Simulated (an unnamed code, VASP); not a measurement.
## C214N: VASP beside the unnamed code

One calculation is typed for both programs; each brings its own data sets. How far apart do they land? The cell is taken from a series of runs on this material, whose earlier steps may have relaxed, scaled, displaced or heated it; both programs get it as it stands.

Method: plane waves, with VASP 6.6.1 beside it; PBE, in the unnamed code.

## (1) The structure

The cell holds 215 atoms: 214 C and 1 N. Its edges and angles: a = 10.715 Å, b = 10.715 Å, c = 10.715 Å, α = 90.0°, β = 90.0°, γ = 90.0°. It derives from C (C (Fd-3m)). Nearest the centre at fractional (0.375, 0.375, 0.375): N215 at 0.84 Å, C31 at 1.92 Å, C16 at 1.92 Å, C78 at 1.92 Å, C105 at 2.10 Å, C107 at 2.11 Å, C106 at 2.11 Å, C36 at 2.62 Å. The cell carries charge −1.

## (2) the unnamed code: single point, PBE

The unnamed code runs on its default PAW (the set named soft_2) files.

A single point takes one fixed geometry, so differences don't come from the geometry; what else differs is listed under the comparison.

Contents of input.yaml:

```yaml
crystal:
  lattice:
    - [10.71468701, 0.0, 0.0]
    - [0.0, 10.71468701, 0.0]
    - [0.0, 0.0, 10.71468701]
  atoms:
    - { symbol: C, position: [0.00017311501, -0.00010554475, -1.651461e-05] }
    - { symbol: C, position: [0.00014008979, 0.16652948214, 0.16661863539] }
    - { symbol: C, position: [0.16680846985, -0.00013819732, 0.16661864616] }
    - { symbol: C, position: [0.16680846519, 0.16652956776, -4.940551e-05] }
    - { symbol: C, position: [0.08354772331, 0.08326888601, 0.08335792442] }
    - { symbol: C, position: [0.08344951134, 0.24992983724, 0.2500189239] }
    - { symbol: C, position: [0.25020858517, 0.08317185624, 0.2500194883] }
    - { symbol: C, position: [0.25020866289, 0.24993032869, 0.08326037748] }
    - { symbol: C, position: [0.00034610211, 6.752514e-05, 0.33330509769] }
    - { symbol: C, position: [0.00036441134, 0.16673031323, 0.49995691585] }
    - { symbol: C, position: [0.1670091158, 8.673317e-05, 0.49995632083] }
    - { symbol: C, position: [0.16676736978, 0.16649039552, 0.33305677159] }
    - { symbol: C, position: [0.0837046447, 0.08342697633, 0.41675756344] }
    - { symbol: C, position: [0.08423788346, 0.2501465983, 0.58273842718] }
    - { symbol: C, position: [0.25042558049, 0.08396030398, 0.5827382366] }
    - { symbol: C, position: [0.2516774248, 0.25139671914, 0.41498317306] }
    - { symbol: C, position: [0.00025521267, -2.331594e-05, 0.66665868213] }
    - { symbol: C, position: [0.00031280299, 0.16661682398, 0.83329494096] }
    - { symbol: C, position: [0.16689557871, 3.405688e-05, 0.83329490487] }
    - { symbol: C, position: [0.16719046342, 0.16691239896, 0.66636608768] }
    - { symbol: C, position: [0.08368668343, 0.08340798146, 0.74988178607] }
    - { symbol: C, position: [0.08365979231, 0.24993178626, 0.91668444569] }
    - { symbol: C, position: [0.25021062387, 0.08338117385, 0.91668448339] }
    - { symbol: C, position: [0.25061770742, 0.25033926325, 0.74944435682] }
    - { symbol: C, position: [0.00034578274, 0.33321607693, 0.00015631926] }
    - { symbol: C, position: [0.00036426653, 0.49986783037, 0.16681911911] }
    - { symbol: C, position: [0.16676690723, 0.33296739609, 0.16657821729] }
    - { symbol: C, position: [0.16700880348, 0.49986746498, 0.00017529083] }
    - { symbol: C, position: [0.08370426904, 0.41666866811, 0.08351517602] }
    - { symbol: C, position: [0.0842376823, 0.58264961343, 0.25023553659] }
    - { symbol: C, position: [0.25167528592, 0.41489502853, 0.25148408372] }
    - { symbol: C, position: [0.25042523247, 0.58264949393, 0.08404843851] }
    - { symbol: C, position: [0.00012573428, 0.33331119749, 0.33340024122] }
    - { symbol: C, position: [2.282279e-05, 0.49995098159, 0.50004024019] }
    - { symbol: C, position: [0.16785096322, 0.33434107536, 0.49931501061] }
    - { symbol: C, position: [0.16785088525, 0.49922586359, 0.3344302526] }
    - { symbol: C, position: [0.08374093931, 0.41664403979, 0.41673343211] }
    - { symbol: C, position: [0.08291637984, 0.58346611495, 0.58355527178] }
    - { symbol: C, position: [0.25007055853, 0.41845084762, 0.58318159124] }
    - { symbol: C, position: [0.25007114117, 0.5830919793, 0.41853973126] }
    - { symbol: C, position: [0.00029124555, 0.3333758172, 0.66654827991] }
    - { symbol: C, position: [-0.00023821935, 0.49980527429, 0.83374196531] }
    - { symbol: C, position: [0.16686196316, 0.33331634553, 0.83327493456] }
    - { symbol: C, position: [0.16501076463, 0.49962359513, 0.66814686594] }
    - { symbol: C, position: [0.08265590035, 0.41676028657, 0.75077039824] }
    - { symbol: C, position: [0.08347239884, 0.58326090621, 0.91685400067] }
    - { symbol: C, position: [0.2502434536, 0.41659616535, 0.91663353037] }
    - { symbol: C, position: [0.24984883971, 0.58325332433, 0.75022368001] }
    - { symbol: C, position: [0.0002550992, 0.66656972355, 6.556856e-05] }
    - { symbol: C, position: [0.00031263282, 0.83320604801, 0.16670586718] }
    - { symbol: C, position: [0.1671903876, 0.66627716081, 0.16700102443] }
    - { symbol: C, position: [0.16689549099, 0.8332061682, 0.00012304023] }
    - { symbol: C, position: [0.08368647321, 0.74979301872, 0.08349696053] }
    - { symbol: C, position: [0.08365981492, 0.91659563486, 0.2500208403] }
    - { symbol: C, position: [0.25061761014, 0.74935555178, 0.25042802159] }
    - { symbol: C, position: [0.25021059522, 0.91659573811, 0.08347021556] }
    - { symbol: C, position: [0.00029113768, 0.66645924612, 0.33346484618] }
    - { symbol: C, position: [-0.00023803889, 0.83365293655, 0.49989424594] }
    - { symbol: C, position: [0.16501098304, 0.6680576739, 0.49971235174] }
    - { symbol: C, position: [0.16686190257, 0.83318587551, 0.33340524981] }
    - { symbol: C, position: [0.08265600177, 0.7506813159, 0.41684917712] }
    - { symbol: C, position: [0.08347258427, 0.91676521141, 0.58334977519] }
    - { symbol: C, position: [0.24984908139, 0.75013469919, 0.58334218287] }
[... 36 lines left out ...]
    - { symbol: C, position: [0.49950599691, 0.33434176922, 0.16766207604] }
    - { symbol: C, position: [0.50023054336, 0.49995127789, -0.0001673209] }
    - { symbol: C, position: [0.4169240971, 0.41664438554, 0.08355090987] }
    - { symbol: C, position: [0.41873065269, 0.58309369347, 0.24987971961] }
    - { symbol: C, position: [0.58337256039, 0.41845082735, 0.24988114046] }
    - { symbol: C, position: [0.58374513815, 0.5834663464, 0.08272654304] }
    - { symbol: "N", position: [0.3298956709, 0.32962024683, 0.32970829778] }
    - { symbol: C, position: [0.32220569201, 0.50866821065, 0.50875743258] }
    - { symbol: C, position: [0.50894838836, 0.32192557917, 0.50875738977] }
    - { symbol: C, position: [0.50894840276, 0.50866984629, 0.32201392211] }
    - { symbol: C, position: [0.41542293024, 0.58197157974, 0.58206081374] }
    - { symbol: C, position: [0.58225087003, 0.41514421574, 0.58206081278] }
    - { symbol: C, position: [0.5822498529, 0.58197142684, 0.41523382297] }
    - { symbol: C, position: [0.33405223375, 0.3337729424, 0.66577771242] }
    - { symbol: C, position: [0.33346420855, 0.49986656131, 0.83319575038] }
    - { symbol: C, position: [0.50014545269, 0.33318543444, 0.83319553403] }
    - { symbol: C, position: [0.49931255666, 0.49903365478, 0.66549557146] }
    - { symbol: C, position: [0.41673850763, 0.41645953749, 0.74936956571] }
    - { symbol: C, position: [0.41677314312, 0.58310336777, 0.91654200101] }
    - { symbol: C, position: [0.58338223442, 0.41649421541, 0.9165419124] }
    - { symbol: C, position: [0.58291093518, 0.5826320182, 0.7492787268] }
    - { symbol: C, position: [0.33365450654, 0.66645942936, 0.00010143294] }
    - { symbol: C, position: [0.33359504918, 0.8331859374, 0.16667228511] }
    - { symbol: C, position: [0.49990271684, 0.66805812688, 0.16482072686] }
    - { symbol: C, position: [0.50008402167, 0.83365321713, -0.00042759757] }
    - { symbol: C, position: [0.41703909926, 0.75068141235, 0.08246612007] }
    - { symbol: C, position: [0.41687502422, 0.91654476907, 0.25005374383] }
    - { symbol: C, position: [0.58353174703, 0.75013479569, 0.24965888915] }
    - { symbol: C, position: [0.58353933826, 0.91676533893, 0.0832829772] }
    - { symbol: C, position: [0.33405193058, 0.66568890179, 0.33386189741] }
    - { symbol: C, position: [0.33346426426, 0.83310682208, 0.49995567071] }
    - { symbol: C, position: [0.49931215527, 0.6654063127, 0.49912296365] }
    - { symbol: C, position: [0.50014539167, 0.83310676789, 0.33327448124] }
    - { symbol: C, position: [0.41673828589, 0.74928059716, 0.41654875629] }
    - { symbol: C, position: [0.41677327888, 0.91645322453, 0.58319230712] }
    - { symbol: C, position: [0.58291082225, 0.74918964026, 0.58272107315] }
    - { symbol: C, position: [0.58338229071, 0.91645298606, 0.41658331249] }
    - { symbol: C, position: [0.33339265005, 0.66736469256, 0.66745376201] }
    - { symbol: C, position: [0.33349736498, 0.8335567351, 0.83364552447] }
    - { symbol: C, position: [0.50000846713, 0.66644182565, 0.83307254572] }
    - { symbol: C, position: [0.50000845777, 0.83298345388, 0.66653085393] }
    - { symbol: C, position: [0.41658637914, 0.7503101415, 0.7503991529] }
    - { symbol: C, position: [0.41691339921, 0.91677099648, 0.9168597823] }
    - { symbol: C, position: [0.5834989413, 0.74990232657, 0.916377129] }
    - { symbol: C, position: [0.58349903693, 0.91628792268, 0.74999145526] }
    - { symbol: C, position: [0.66684836285, -2.335144e-05, 6.576258e-05] }
    - { symbol: C, position: [0.66655606346, 0.16691184973, 0.16700115204] }
    - { symbol: C, position: [0.83348437776, 3.408227e-05, 0.16670581711] }
    - { symbol: C, position: [0.83348449035, 0.16661670557, 0.00012315999] }
    - { symbol: C, position: [0.75007140466, 0.08340791017, 0.08349705506] }
    - { symbol: C, position: [0.74963445628, 0.25033876294, 0.25042791858] }
    - { symbol: C, position: [0.91687388411, 0.0833809996, 0.25002068563] }
    - { symbol: C, position: [0.91687396731, 0.24993154291, 0.08347002553] }
    - { symbol: C, position: [0.66673805018, 1.270778e-05, 0.33346463104] }
    - { symbol: C, position: [0.66833791807, 0.16473105858, 0.49971290581] }
    - { symbol: C, position: [0.8339317222, -0.00051706901, 0.49989425003] }
    - { symbol: C, position: [0.83346437608, 0.16658311541, 0.33340520701] }
    - { symbol: C, position: [0.75096015406, 0.08237674088, 0.41684930012] }
    - { symbol: C, position: [0.7504136733, 0.24956957883, 0.58334241697] }
    - { symbol: C, position: [0.91704356826, 0.08319361725, 0.58334994676] }
    - { symbol: C, position: [0.91682291992, 0.24996476053, 0.41668530374] }
    - { symbol: C, position: [0.66689914682, -0.00051985335, 0.66670941037] }
    - { symbol: C, position: [0.66686946097, 0.166448112, 0.83350405349] }
    - { symbol: C, position: [0.83350246352, -0.00015212637, 0.83331276933] }
    - { symbol: C, position: [0.83369366179, 0.16644797748, 0.66668005447] }
    - { symbol: C, position: [0.75018751593, 0.08312310929, 0.74999782911] }
    - { symbol: C, position: [0.75012335956, 0.2498035606, 0.91683691079] }
    - { symbol: C, position: [0.91686820452, 0.08326702837, 0.91667856468] }
    - { symbol: C, position: [0.91702657259, 0.24980355445, 0.74993368347] }
    - { symbol: C, position: [0.66673792464, 0.33337555929, 0.00010182201] }
    - { symbol: C, position: [0.66833678192, 0.49962365997, 0.16482112859] }
    - { symbol: C, position: [0.8334644239, 0.33331603257, 0.16667229641] }
    - { symbol: C, position: [0.83393140456, 0.49980525786, -0.00042783098] }
    - { symbol: C, position: [0.75095976121, 0.41676009225, 0.08246635891] }
    - { symbol: C, position: [0.75041329845, 0.58325305644, 0.24965931966] }
    - { symbol: C, position: [0.91682288005, 0.41659617297, 0.25005380138] }
    - { symbol: C, position: [0.91704334434, 0.58326094729, 0.08328272605] }
    - { symbol: C, position: [0.66596877434, 0.33377304, 0.33386242003] }
    - { symbol: C, position: [0.66568519435, 0.49903343489, 0.49912276583] }
    - { symbol: C, position: [0.83338521457, 0.33318548759, 0.49995578568] }
    - { symbol: C, position: [0.83338524198, 0.49986657656, 0.33327466547] }
    - { symbol: C, position: [0.74955960111, 0.41645963977, 0.41654868513] }
    - { symbol: C, position: [0.749468285, 0.58263194028, 0.58272105875] }
    - { symbol: C, position: [0.91673144166, 0.41649423827, 0.58319241652] }
    - { symbol: C, position: [0.91673155395, 0.58310329239, 0.416583388] }
    - { symbol: C, position: [0.66764395176, 0.33311358607, 0.66745410142] }
    - { symbol: C, position: [0.66672056249, 0.49972953586, 0.83307234903] }
    - { symbol: C, position: [0.83383530711, 0.3332184264, 0.83364560348] }
    - { symbol: C, position: [0.83326197216, 0.49972952116, 0.666530713] }
    - { symbol: C, position: [0.75058896916, 0.41630753662, 0.7503991319] }
    - { symbol: C, position: [0.75018093006, 0.58322014985, 0.91637692695] }
    - { symbol: C, position: [0.91704909928, 0.41663455244, 0.91685955294] }
    - { symbol: C, position: [0.91656653487, 0.58322007749, 0.74999126725] }
    - { symbol: C, position: [0.66689900494, 0.66662026084, -0.00043068984] }
    - { symbol: C, position: [0.66686938659, 0.83341497235, 0.16653721605] }
    - { symbol: C, position: [0.83369325736, 0.66659090368, 0.16653719467] }
    - { symbol: C, position: [0.83350239328, 0.83322375045, -6.3122e-05] }
    - { symbol: C, position: [0.75018725616, 0.74990878492, 0.08321212069] }
    - { symbol: C, position: [0.75012317938, 0.91674789736, 0.24989273592] }
    - { symbol: C, position: [0.91702635254, 0.74984462039, 0.2498927519] }
    - { symbol: C, position: [0.91686804457, 0.91658962279, 0.08335611988] }
    - { symbol: C, position: [0.66764308955, 0.66736444743, 0.33320273532] }
    - { symbol: C, position: [0.66672048697, 0.8329834249, 0.49981858132] }
    - { symbol: C, position: [0.83326204355, 0.6664416532, 0.49981870994] }
    - { symbol: C, position: [0.83383526991, 0.83355638432, 0.33330757149] }
    - { symbol: C, position: [0.75058873875, 0.75030981976, 0.41639668371] }
    - { symbol: C, position: [0.75018112763, 0.91628784759, 0.58330919774] }
    - { symbol: C, position: [0.91656661946, 0.74990230886, 0.5833091708] }
    - { symbol: C, position: [0.91704942677, 0.91677044565, 0.41672360167] }
    - { symbol: C, position: [0.66634109064, 0.66606223924, 0.66615134927] }
    - { symbol: C, position: [0.66676863075, 0.83303609112, 0.83312531391] }
    - { symbol: C, position: [0.83331486956, 0.66648976252, 0.83312518651] }
    - { symbol: C, position: [0.83331491494, 0.83303623321, 0.66657885097] }
    - { symbol: C, position: [0.74990527483, 0.74962651882, 0.74971557952] }
    - { symbol: C, position: [0.75015723351, 0.91652393245, 0.91661305789] }
    - { symbol: C, position: [0.91680259024, 0.74987851403, 0.91661294334] }
    - { symbol: C, position: [0.91680260653, 0.91652403524, 0.74996752242] }
  host:
    repeats: [3, 3, 3]
    atoms:
      - { symbol: C, position: [0.0, 0.0, 0.0] }
      - { symbol: C, position: [0.0, 0.5, 0.5] }
      # ... 6 more atoms of the perfect host
total_charge: -1
basis:
  ecutwfc: 420
  xc_grid: 2
hamiltonian:
  xc: pbe
kpoints:
  mp_grid: { grid: [1, 1, 1] }
magnetization:
  spin_polarized: true
  initial_magnetization: 2
  spin_locking: { lock_magnetization: hard }
scf:
  occupations: { method: fermi_dirac, width: 0.01 }
  max_iter: 60
  n_extra_bands: 16
  lower_state_search: "off"
output:
  forces: true
checkpoint:
  read: "../exc.ground.qm1_M2.run"
  write: "../exc0_qm1_M2.ground.l1.4.run"
  compress: false
  write_wavefunctions: false
  write_every: 100000
```

Run with:

```console
dft run input.yaml --threads 12 --pin off --max-ram 56524MiB --backend cuda --events-out ev --progress --plain --runs-dir out
```

The log of the run:

```text
Warning: the atoms were moved onto the symmetric positions of the space group found under crystal.symmetry.tolerance 1.0e-5 (fractional; no operation is sought that the atoms, as they stand in a round [...]
Warning: the band count 448 (scf.n_extra_bands) hosts the net moment |M| = 2.0000 μB (N_el = 862) but caps the reachable moment at 2·n_bands − N_el = 34.0000 μB, below the 647 bands that the automatic [...]
Warning: checkpoint.read: the run can stay near the saved state's solution: 215 site(s) moved relative to the saved geometry (max |Δs| = 7.682e-3 fractional); the SCF starts from the saved state under [...]
[...]
SCF 1 converged in 8 iterations: F = -54033.988577 eV  dr2 = 5.53e-9
[...]
SCF converged after 8 iterations
[...]
```

Run time: 3.3 s. Hardware: 1 × NVIDIA GB200 with 12 threads of Arm Neoverse V2, shared host; peak memory 1.4 GiB.

(Continued in part 2 of 2.)

[Lines on the potential files, build, host, timing and source positions are cut from VASP's logs without a mark.]

[Logs are printed without paths, hosts, clocks, repeated set-up lines and the standing remarks that a program may print on its own settings, such as how far it seeks lower states.]

[Hosts, paths, dates, database ids (printed as entryN), source tags and the programs' standing remarks are cut or masked in the printed files.]

[VASP runs that did not converge can be left out without a line of their own.]
